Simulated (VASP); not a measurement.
Computed with LDA (Ceperley-Alder, Perdew-Zunger), VASP's LDA PAW potentials (set 64) (plane waves; VASP).

A VASP calculation is set up with these files.

**POSCAR**
```
BaSi2
1
    4.0317739302     0.0000000000    -0.0000000000
   -2.0158869651     3.4916184791     0.0000000000
   -0.0000000000     0.0000000000     5.1409304787
Ba Si
1 2
Direct
  0.0000000000   0.0000000000   0.0000000000
  0.6666670000   0.3333330000   0.5577181022
  0.3333330000   0.6666670000   0.4422818978
```

### INCAR
```
ALGO = Normal
EDIFF = 1E-6
EDIFFG = -0.02
ENCUT = 400
IBRION = 2
ISIF = 3
ISMEAR = 1
LASPH = .True.
LCHARG = .False.
LMAXMIX = 4
LREAL = .False.
LWAVE = .False.
NELM = 100
NSW = 60
PREC = Accurate
SIGMA = 0.1
SYSTEM = BaSi2
```

**KPOINTS**
```
kpoints
0
Gamma
8 8 6
```

POTCAR, in this order: Ba_sv Si (LDA.64 set). Program: vasp_std.

The run wrote:

File OUTCAR:
```
 ion  position               nearest neighbor table
   1  0.000  0.000  0.000-   2 3.25   3 3.25   3 3.25   2 3.25   2 3.25   3 3.25   2 3.69   3 3.69
                             3 3.69   2 3.69   2 3.69   3 3.69
   2  0.667  0.333  0.558-   3 2.40   3 2.40   3 2.40   1 3.25   1 3.25   1 3.25   1 3.69   1 3.69
                             1 3.69
   3  0.333  0.667  0.442-   2 2.40   2 2.40   2 2.40   1 3.25   1 3.25   1 3.25   1 3.69   1 3.69
                             1 3.69
  LATTYP: Found a hexagonal cell.
 ALAT       =     4.0317739302
 C/A-ratio  =     1.2751038545
 Subroutine PRICEL returns:
 Original cell was already a primitive cell.
 Subroutine GETGRP returns: Found 12 space group operations
The static configuration has the point symmetry D_3d.
The dynamic configuration has the point symmetry D_3d.
 Subroutine INISYM returns: Found 12 space group operations
 Subroutine IBZKPT returns following result:
 Found     50 irreducible k-points:

 Following reciprocal coordinates:
            Coordinates               Weight
  0.000000  0.000000  0.000000      1.000000
  0.125000  0.000000  0.000000      6.000000
  0.250000  0.000000  0.000000      6.000000
  0.375000  0.000000  0.000000      6.000000
...
```

**OSZICAR**
```
       N       E                     dE             d eps       ncg     rms          rms(c)
DAV:   1     0.643354096552E+02    0.64335E+02   -0.67092E+03  1300   0.977E+02
DAV:   2    -0.118004744986E+02   -0.76136E+02   -0.73330E+02  1727   0.170E+02
DAV:   3    -0.155619095384E+02   -0.37614E+01   -0.36921E+01  1816   0.389E+01
DAV:   4    -0.156406308499E+02   -0.78721E-01   -0.78704E-01  1734   0.591E+00
DAV:   5    -0.156422073650E+02   -0.15765E-02   -0.15765E-02  1873   0.667E-01    0.660E+00
DAV:   6    -0.154982193238E+02    0.14399E+00   -0.12397E-01  1593   0.193E+00    0.389E+00
DAV:   7    -0.154454807667E+02    0.52739E-01   -0.14090E-01  1745   0.210E+00    0.319E-01
DAV:   8    -0.154435078999E+02    0.19729E-02   -0.12266E-02  1550   0.658E-01    0.146E-01
DAV:   9    -0.154434619966E+02    0.45903E-04   -0.27925E-04  1700   0.112E-01    0.717E-02
DAV:  10    -0.154434617280E+02    0.26865E-06   -0.15088E-05  1686   0.232E-02    0.239E-02
DAV:  11    -0.154434611507E+02    0.57727E-06   -0.80397E-06  1640   0.159E-02
   1 F= -.15443461E+02 E0= -.15443029E+02  d E =-.154435E+02
       N       E                     dE             d eps       ncg     rms          rms(c)
DAV:   1    -0.154467224815E+02   -0.32608E-02   -0.12425E-01  1395   0.237E+00    0.200E-01
DAV:   2    -0.154455362124E+02    0.11863E-02   -0.26772E-03  1620   0.378E-01    0.111E-01
DAV:   3    -0.154449756800E+02    0.56053E-03   -0.20228E-03  1628   0.318E-01    0.274E-02
DAV:   4    -0.154449783896E+02   -0.27096E-05   -0.13261E-04  1744   0.737E-02    0.217E-02
DAV:   5    -0.154449767945E+02    0.15951E-05   -0.11786E-05  1635   0.220E-02    0.905E-03
DAV:   6    -0.154449766241E+02    0.17039E-06   -0.28127E-06  1441   0.118E-02
   2 F= -.15444977E+02 E0= -.15444561E+02  d E =-.151547E-02
       N       E                     dE             d eps       ncg     rms          rms(c)
DAV:   1    -0.154457278559E+02   -0.75106E-03   -0.38283E-02  1390   0.132E+00    0.111E-01
DAV:   2    -0.154453581549E+02    0.36970E-03   -0.83022E-04  1620   0.211E-01    0.619E-02
DAV:   3    -0.154451837762E+02    0.17438E-03   -0.63144E-04  1628   0.178E-01    0.154E-02
DAV:   4    -0.154451845853E+02   -0.80911E-06   -0.41349E-05  1720   0.413E-02    0.121E-02
DAV:   5    -0.154451841145E+02    0.47082E-06   -0.36878E-06  1567   0.123E-02
   3 F= -.15445184E+02 E0= -.15444785E+02  d E =-.172296E-02
       N       E                     dE             d eps       ncg     rms          rms(c)
DAV:   1    -0.154482415753E+02   -0.30570E-02   -0.10616E-01  1365   0.230E+00    0.259E-01
DAV:   2    -0.154465280050E+02    0.17136E-02   -0.38452E-03  1670   0.475E-01    0.127E-01
DAV:   3    -0.154458138203E+02    0.71418E-03   -0.24008E-03  1565   0.343E-01    0.334E-02
DAV:   4    -0.154458277623E+02   -0.13942E-04   -0.10784E-04  1669   0.684E-02    0.182E-02
DAV:   5    -0.154458331425E+02   -0.53801E-05   -0.10491E-05  1767   0.185E-02    0.637E-03
DAV:   6    -0.154458336104E+02   -0.46789E-06   -0.72691E-07   920   0.633E-03
   4 F= -.15445834E+02 E0= -.15445582E+02  d E =-.649496E-03
       N       E                     dE             d eps       ncg     rms          rms(c)
DAV:   1    -0.154459254217E+02   -0.92279E-04   -0.34452E-03  1365   0.415E-01    0.464E-02
DAV:   2    -0.154458705278E+02    0.54894E-04   -0.12249E-04  1675   0.850E-02    0.226E-02
DAV:   3    -0.154458478256E+02    0.22702E-04   -0.76477E-05  1557   0.611E-02    0.600E-03
DAV:   4    -0.154458482784E+02   -0.45279E-06   -0.34565E-06  1559   0.122E-02
   5 F= -.15445848E+02 E0= -.15445624E+02  d E =-.664164E-03
       N       E                     dE             d eps       ncg     rms          rms(c)
DAV:   1    -0.154461934378E+02   -0.34561E-03   -0.59980E-03  1325   0.422E-01    0.301E-02
DAV:   2    -0.154461928327E+02    0.60517E-06   -0.15503E-04  1735   0.873E-02    0.131E-02
DAV:   3    -0.154461879780E+02    0.48546E-05   -0.12188E-05  1760   0.229E-02    0.525E-03
DAV:   4    -0.154461878731E+02    0.10495E-06   -0.12474E-06   948   0.752E-03
   6 F= -.15446188E+02 E0= -.15446097E+02  d E =-.339595E-03
       N       E                     dE             d eps       ncg     rms          rms(c)
DAV:   1    -0.154467085336E+02   -0.52056E-03   -0.54043E-02  1325   0.127E+00    0.863E-02
DAV:   2    -0.154467436957E+02   -0.35162E-04   -0.14175E-03  1745   0.261E-01    0.391E-02
DAV:   3    -0.154467052428E+02    0.38453E-04   -0.84196E-05  1811   0.628E-02    0.175E-02
DAV:   4    -0.154467031857E+02    0.20571E-05   -0.15553E-05  2052   0.247E-02    0.720E-03
DAV:   5    -0.154467033396E+02   -0.15391E-06   -0.10185E-06   970   0.570E-03
   7 F= -.15446703E+02 E0= -.15446913E+02  d E =-.855061E-03
```

**OUTCAR**
```
------------------------ aborting loop because EDIFF is reached ----------------------------------------
  FORCE on cell =-STRESS in cart. coord.  units (eV):
  Direction    XX          YY          ZZ          XY          YZ          ZX
  --------------------------------------------------------------------------------------
  Total       -0.0287791     -0.0287791     -0.0223882      0.0000000     -0.0000000      0.0000000
  in kB       -0.6350630     -0.6350629     -0.4940351      0.0000000     -0.0000000      0.0000000
  external PRESSURE =      -0.5880537 kB  Pullay stress =       0.0000000 kB
  volume of cell :       72.61
      direct lattice vectors                 reciprocal lattice vectors
     4.014218260  0.000000000 -0.000000000     0.249114506  0.143826334  0.000000000
    -2.007109130  3.476414825  0.000000000     0.000000000  0.287652668  0.000000000
     0.000000000 -0.000000000  5.202819381     0.000000000  0.000000000  0.192203482
  FREE ENERGIE OF THE ION-ELECTRON SYSTEM (eV)
  ---------------------------------------------------
  free  energy   TOTEN  =       -15.4467033396 eV

  energy  without entropy=      -15.4473335112  energy(sigma->0) =      -15.44691340

 reached required accuracy - stopping structural energy minimisation
```
(Selected blocks of OUTCAR.)

**CONTCAR**
```
BaSi2
   1.00000000000000
     4.0142182598900051    0.0000000000000000   -0.0000000000000000
    -2.0071091299450026    3.4764148248276547    0.0000000000000000
     0.0000000000000000   -0.0000000000000000    5.2028193806661340
  Ba              Si
     1     2
Direct
     0.0000000000000000    0.0000000000000000    0.0000000000000000
     0.6666669999999968    0.3333330000000032    0.5617995095744437
     0.3333330000000032    0.6666669999999968    0.4382004904255564
```

The structure comes from a computed database's BaSi2 entry (P-3m1); how it stands against other phases isn't given here. This run relaxes it. Symmetry was kept, so distortions that lower it aren't found. The start is the result of an earlier pass.
